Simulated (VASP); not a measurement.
All values below come from HSE06 screened hybrid, VASP's PBE PAW potentials (set 64) (plane waves; VASP).

Input for VASP

**INCAR**
```
AEXX = 0.25
ALGO = Normal
EDIFF = 1E-5
ENCUT = 400
GGA = PE
HFSCREEN = 0.2
ISIF = 0
ISMEAR = 0
ISPIN = 2
ISYM = 0
LASPH = .TRUE.
LCHARG = .FALSE.
LHFCALC = .TRUE.
LORBIT = 10
LREAL = Auto
LWAVE = .FALSE.
MAGMOM = 70*0.0429
NELECT = 279.0
NELM = 50
NELMIN = 4
NUPDOWN = 3
PREC = Normal
PRECFOCK = Fast
SIGMA = 0.05
SYSTEM = C35Si35
```

### POSCAR
```
C35Si35
1
    4.6409808260    -8.0384148411     0.0000000000
    4.6409808260     8.0384148411     0.0000000000
    0.0000000000     0.0000000000    10.1276834096
Si C
35 35
Direct
  0.9999285063   0.9990313538   0.0001875646
  0.9986792764   0.9971756097   0.5018305004
  0.2205771819   0.1080692808   0.7535648032
  0.1124320801   0.2244269233   0.2497710296
  0.9987224139   0.3320299084   0.0005037902
  0.0026597415   0.3340216824   0.4985454144
  0.2201585092   0.4441566922   0.7494453553
  0.1110846503   0.5554875776   0.2508189085
  0.9989948324   0.6648148913   0.0005112396
  0.9985736524   0.6638837395   0.5002086419
  0.2202281014   0.7739209206   0.7506363570
  0.1108879290   0.8885525340   0.2511769670
  0.3322597662   0.9989683724   0.0001795238
  0.3318030833   0.9970246862   0.5017032432
  0.5550721368   0.1105397900   0.7521519011
  0.4452489111   0.2243698274   0.2497581668
  0.3324367323   0.3316822843   0.0011907682
  0.5571478356   0.4441959941   0.7495393604
  0.4457560690   0.5581852079   0.2507410650
  0.3327584152   0.6663118444   0.0008812352
  0.3354331140   0.6665480399   0.4990346259
  0.5546430783   0.7761547541   0.7514834054
  0.4440358248   0.8903278735   0.2518818212
  0.6666668936   0.0001897910   0.0010083651
  0.6659698494   0.9986811222   0.4996273709
  0.8885219105   0.1105458625   0.7521914081
  0.7780578125   0.2229175241   0.2503241652
  0.6664705379   0.3319874868   0.0004682361
  0.6646009120   0.3340386477   0.4985456677
  0.8874207498   0.4417260913   0.7502456201
  0.7777370556   0.5555011769   0.2508115816
  0.6667847558   0.6663368081   0.0008625395
  0.6645408812   0.6666640554   0.4990801595
  0.8868627705   0.7739701001   0.7506663628
  0.7795986352   0.8904029286   0.2519379352
  0.9995502575   0.9977719537   0.8108401481
  0.0042048265   0.0022186530   0.3154894802
  0.1086688573   0.2199387516   0.0595959815
  0.9989380328   0.3316775847   0.8142619873
  0.9995006596   0.3322374635   0.3120625716
  0.2109548099   0.4573469636   0.5681942058
  0.1107992453   0.5547251264   0.0620418367
  0.9987621135   0.6643682459   0.8129375545
  0.9995148629   0.6657830866   0.3132397355
  0.2204213906   0.7772847066   0.5623808389
  0.1104328072   0.8877363385   0.0619165512
  0.3312777295   0.9976957607   0.8107564712
  0.3312522763   0.0021923026   0.3154488406
  0.5521044934   0.1112732264   0.5633422160
  0.4444051781   0.2199049655   0.0595186689
  0.3317104510   0.3302858160   0.8075762458
  0.3342830795   0.3353480953   0.2889732196
  0.5797083877   0.4574451142   0.5682488320
  0.4447221266   0.5562096103   0.0600397248
  0.3334007851   0.6664179905   0.8145390906
  0.3335189226   0.6681230274   0.3123158660
  0.5559791202   0.7786776579   0.5623582010
  0.4438855343   0.8900431219   0.0624484156
  0.6660597351   0.9990580227   0.8135393524
  0.6667340187   0.0002146670   0.3133011199
  0.8923838529   0.1112597497   0.5633727744
  0.7774890411   0.2217629290   0.0625422298
  0.6658643997   0.3316939460   0.8142557170
  0.6660317599   0.3322727172   0.3120566953
  0.8872073646   0.4412031673   0.5612505657
  0.7771529368   0.5547265145   0.0620222476
  0.6661809759   0.6664499651   0.8145351422
  0.6679929115   0.6681951595   0.3123432913
  0.8902731981   0.7774058993   0.5623711247
  0.7793922534   0.8901123170   0.0624859568
```

File KPOINTS:
```
kpoints
0
gamma
1 1 1
```

POTCAR, in this order: Si C (PBE.64 set). Program: vasp_gam. Read from the step before: WAVECAR.

The resulting files:

File OSZICAR:
```
       N       E                     dE             d eps       ncg     rms          rms(c)
DAV:   1    -0.604340195749E+03   -0.60434E+03   -0.11717E+01   708   0.781E+00    0.155E+01
DAV:   2    -0.604566261311E+03   -0.22607E+00   -0.97937E-01   806   0.162E+00    0.111E+01
DAV:   3    -0.604587827708E+03   -0.21566E-01   -0.30234E-01   920   0.109E+00    0.670E+00
DAV:   4    -0.604591567401E+03   -0.37397E-02   -0.10049E-01   888   0.663E-01    0.386E+00
DAV:   5    -0.604587479371E+03    0.40880E-02   -0.14570E-02   863   0.259E-01    0.225E+00
DAV:   6    -0.604584286646E+03    0.31927E-02   -0.34886E-03   839   0.138E-01    0.131E+00
DAV:   7    -0.604582862773E+03    0.14239E-02   -0.12752E-03   807   0.905E-02    0.760E-01
DAV:   8    -0.604582326790E+03    0.53598E-03   -0.54829E-04   854   0.614E-02    0.437E-01
DAV:   9    -0.604582153289E+03    0.17350E-03   -0.25147E-04   854   0.397E-02    0.248E-01
DAV:  10    -0.604582106553E+03    0.46736E-04   -0.98635E-05   806   0.230E-02    0.142E-01
DAV:  11    -0.604582095203E+03    0.11350E-04   -0.31359E-05   576   0.119E-02    0.840E-02
DAV:  12    -0.604582093803E+03    0.14002E-05   -0.16518E-05   502   0.831E-03
   1 F= -.60458209E+03 E0= -.60458209E+03  d E =-.202281E-12  mag=     3.0000
```

### OUTCAR
```
------------------------ aborting loop because EDIFF is reached ----------------------------------------
  volume of cell :      755.65
      direct lattice vectors                 reciprocal lattice vectors
     4.640980826 -8.038414841  0.000000000     0.107735847 -0.062201318  0.000000000
     4.640980826  8.038414841  0.000000000     0.107735847  0.062201318  0.000000000
     0.000000000  0.000000000 10.127683410     0.000000000  0.000000000  0.098739263
  FREE ENERGIE OF THE ION-ELECTRON SYSTEM (eV)
  ---------------------------------------------------
  free  energy   TOTEN  =      -604.5820938031 eV

  energy  without entropy=     -604.5820938030  energy(sigma->0) =     -604.58209380

  exchange ACFDT corr.  =         0.00000000  see jH, gK, PRB 81, 115126

 total charge

# of ion       s       p       d       tot
------------------------------------------
    1        0.703   0.978   0.000   1.681
    2        0.738   0.902   0.000   1.640
    3        0.727   0.917   0.000   1.644
    4        0.706   0.990   0.000   1.697
    5        0.703   0.982   0.000   1.686
    6        0.710   0.993   0.000   1.703
    7        0.707   0.988   0.000   1.695
    8        0.705   0.974   0.000   1.679
    9        0.702   0.976   0.000   1.678
   10        0.705   0.977   0.000   1.683
   11        0.706   0.977   0.000   1.683
   12        0.705   0.977   0.000   1.682
   13        0.703   0.977   0.000   1.680
   14        0.738   0.902   0.000   1.641
   15        0.706   0.977   0.000   1.683
   16        0.706   0.990   0.000   1.696
   17        0.703   0.950   0.000   1.653
   18        0.707   0.988   0.000   1.695
   19        0.707   0.989   0.000   1.696
   20        0.703   0.980   0.000   1.683
   21        0.710   0.986   0.000   1.696
   22        0.704   0.974   0.000   1.679
   23        0.707   0.963   0.000   1.670
   24        0.702   0.976   0.000   1.678
   25        0.712   0.953   0.000   1.665
   26        0.706   0.977   0.000   1.683
   27        0.706   0.977   0.000   1.683
   28        0.703   0.982   0.000   1.686
   29        0.710   0.993   0.000   1.703
   30        0.705   0.972   0.000   1.677
   31        0.705   0.974   0.000   1.679
   32        0.703   0.979   0.000   1.683
   33        0.710   0.986   0.000   1.696
   34        0.706   0.977   0.000   1.683
   35        0.707   0.963   0.000   1.670
   36        0.829   1.712   0.000   2.542
   37        0.828   1.704   0.000   2.532
   38        0.831   1.718   0.000   2.549
   39        0.827   1.726   0.000   2.554
   40        0.827   1.728   0.000   2.554
   41        0.871   1.623   0.000   2.494
   42        0.827   1.719   0.000   2.546
   43        0.826   1.723   0.000   2.548
   44        0.826   1.723   0.000   2.548
   45        0.836   1.697   0.000   2.533
   46        0.826   1.717   0.000   2.543
   47        0.829   1.712   0.000   2.542
   48        0.828   1.704   0.000   2.533
   49        0.836   1.679   0.000   2.515
   50        0.831   1.718   0.000   2.549
   51        0.829   1.684   0.000   2.513
   52        0.862   1.647   0.000   2.510
   53        0.871   1.622   0.000   2.493
   54        0.830   1.710   0.000   2.541
   55        0.827   1.723   0.000   2.550
   56        0.827   1.724   0.000   2.551
   57        0.828   1.723   0.000   2.552
   58        0.829   1.712   0.000   2.540
   59        0.825   1.720   0.000   2.545
   60        0.826   1.721   0.000   2.547
   61        0.836   1.679   0.000   2.514
   62        0.828   1.729   0.000   2.556
   63        0.827   1.727   0.000   2.554
   64        0.827   1.728   0.000   2.554
   65        0.834   1.699   0.000   2.533
   66        0.827   1.719   0.000   2.546
   67        0.827   1.723   0.000   2.551
   68        0.827   1.724   0.000   2.551
   69        0.836   1.697   0.000   2.533
   70        0.829   1.712   0.000   2.540
--------------------------------------------------
tot         53.920  93.744   0.000 147.664

 magnetization (x)

# of ion       s       p       d       tot
------------------------------------------
    1        0.001   0.001   0.000   0.001
    2        0.002   0.005   0.000   0.006
    3        0.000   0.003   0.000   0.003
    4       -0.004  -0.008   0.000  -0.012
    5        0.000   0.001   0.000   0.002
    6       -0.003  -0.005   0.000  -0.008
    7       -0.004  -0.009   0.000  -0.013
    8       -0.000  -0.000   0.000  -0.001
    9       -0.000   0.000   0.000  -0.000
   10       -0.000  -0.001   0.000  -0.001
   11        0.000   0.000   0.000   0.001
   12       -0.000  -0.000   0.000  -0.001
   13        0.001   0.001   0.000   0.001
   14        0.002   0.005   0.000   0.007
   15       -0.000  -0.000   0.000  -0.000
...
```
(Selected blocks of OUTCAR.)

The cell is charged, with a uniform compensating background. The supercell is sampled at Γ alone, which is coarse: total energies, pressure and levels can be off, energies of defects by several tenths of an eV.

The cell is a supercell with a defect, built from SiC (4h): vac_Si-vac_C, charge +1. The cell's shape comes from a PBE relaxation.
